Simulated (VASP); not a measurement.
Computed with PBE GGA, VASP's PBE PAW potentials (set 64) (plane waves; VASP 6.6.1).

VASP ran on this input.

**KPOINTS**
```
kpoints
0
gamma
  6 6 1
0 0 0
```

**INCAR**
```
SYSTEM = Ge, (111) planes slid
PREC = Normal
ENCUT = 400
EDIFF = 1E-5
NELM = 100
ALGO = Normal
LREAL = Auto
LASPH = .TRUE.
ISMEAR = 0
SIGMA = 0.05
GGA = PE
LMAXMIX = 4
LWAVE = .TRUE.
LCHARG = .FALSE.
NELMIN = 4
SYMPREC = 1E-4
IBRION = 2
ISIF = 2
NSW = 0
EDIFFG = -0.03
```

POSCAR:
```
Ge, (111) planes slid
1
    4.0008100000     0.0000000000     0.0000000000
   -2.0004050000     3.4648030000     0.0000000000
    1.5003040000     0.8662010000    19.5998870000
Ge
12
Direct
 -0.0000500000  -0.0000250000   0.0001000000
 -0.0625500000  -0.0312750000   0.1251000000
  0.5832830000   0.2916420000   0.1667670000
  0.5207830000   0.2603920000   0.2917670000
  0.1666170000   0.5833080000   0.3334330000
  0.1041170000   0.5520580000   0.4584330000
 -0.2500500000  -0.1250250000   0.5001000000
 -0.3125500000  -0.1562750000   0.6251000000
  0.3332830000   0.1666420000   0.6667670000
  0.2707830000   0.1353920000   0.7917670000
 -0.0833830000   0.4583080000   0.8334330000
 -0.1458830000   0.4270580000   0.9584330000
```

POTCAR, in this order: Ge (PBE.64 set). Program: vasp_std.

Output of the run:

**OSZICAR**
```
       N       E                     dE             d eps       ncg     rms          rms(c)
DAV:   1     0.160286534104E+03    0.16029E+03   -0.15486E+04   806   0.103E+03
DAV:   2    -0.384781317474E+02   -0.19876E+03   -0.18864E+03  1005   0.165E+02
DAV:   3    -0.526828512871E+02   -0.14205E+02   -0.13912E+02  1013   0.447E+01
DAV:   4    -0.529873327772E+02   -0.30448E+00   -0.29832E+00   990   0.654E+00
DAV:   5    -0.529954025684E+02   -0.80698E-02   -0.80583E-02   970   0.864E-01    0.758E+00
DAV:   6    -0.526036611874E+02    0.39174E+00   -0.20105E-01   974   0.182E+00    0.465E+00
DAV:   7    -0.524279855672E+02    0.17568E+00   -0.41872E-01   976   0.307E+00    0.405E-01
DAV:   8    -0.524286880848E+02   -0.70252E-03   -0.61601E-02  1007   0.148E+00    0.250E-01
DAV:   9    -0.524322621913E+02   -0.35741E-02   -0.12927E-02   918   0.488E-01    0.789E-02
DAV:  10    -0.524328128771E+02   -0.55069E-03   -0.83034E-04   991   0.163E-01    0.395E-02
DAV:  11    -0.524329646786E+02   -0.15180E-03   -0.34285E-04  1008   0.927E-02    0.154E-02
DAV:  12    -0.524329813117E+02   -0.16633E-04   -0.70308E-05   939   0.404E-02    0.743E-03
DAV:  13    -0.524329829089E+02   -0.15972E-05   -0.41353E-06   550   0.950E-03
   1 F= -.52432983E+02 E0= -.52430606E+02  d E =-.475293E-02
```

### OUTCAR
```
------------------------ aborting loop because EDIFF is reached ----------------------------------------
  FORCE on cell =-STRESS in cart. coord.  units (eV):
  Direction    XX          YY          ZZ          XY          YZ          ZX
  --------------------------------------------------------------------------------------
  Total        7.7072048     12.5242149      8.0859934     -4.1716537      1.1045528      1.9131420
  in kB       45.4493251     73.8551958     47.6830389    -24.6002083      6.5135393     11.2817832
  external PRESSURE =      55.6625199 kB  Pullay stress =       0.0000000 kB
  volume of cell :      271.69
      direct lattice vectors                 reciprocal lattice vectors
     4.000810000  0.000000000  0.000000000     0.249949385  0.144308349 -0.025510356
    -2.000405000  3.464803000  0.000000000     0.000000000  0.288616698 -0.012755179
     1.500304000  0.866201000 19.599887000     0.000000000  0.000000000  0.051020702
 POSITION                                       TOTAL-FORCE (eV/Angst)
 -----------------------------------------------------------------------------------
      2.00041      3.46480      0.00196         2.057445      1.187867      1.524158
      2.00041      3.46480      2.45195        -0.002077     -0.001199      0.003877
      2.00040      1.15494      3.26861         0.016509      0.009532      0.023745
      2.00040      1.15494      5.71860        -0.003302     -0.001906     -0.024431
      0.00000      2.30987      6.53525         0.014790      0.008539      0.000621
      0.00000      2.30987      8.98523        -0.004377     -0.002527      0.007542
      2.00041      3.46480      9.80190         0.004377      0.002527     -0.007542
      2.00041      3.46480     12.25189        -0.014790     -0.008539     -0.000621
      2.00040      1.15494     13.06856         0.003302      0.001906      0.024431
      2.00040      1.15494     15.51854        -0.016509     -0.009532     -0.023745
      4.00081      2.30987     16.33519         0.002077      0.001199     -0.003877
      4.00081      2.30987     18.78518        -2.057445     -1.187867     -1.524158
 -----------------------------------------------------------------------------------
    total drift:                                0.000460      0.000198     -0.003964
  FREE ENERGIE OF THE ION-ELECTRON SYSTEM (eV)
  ---------------------------------------------------
  free  energy   TOTEN  =       -52.4329829089 eV

  energy  without entropy=      -52.4282299808  energy(sigma->0) =      -52.43060644
```
(Selected blocks of OUTCAR.)

The cell is a supercell, built from Ge (diamond).
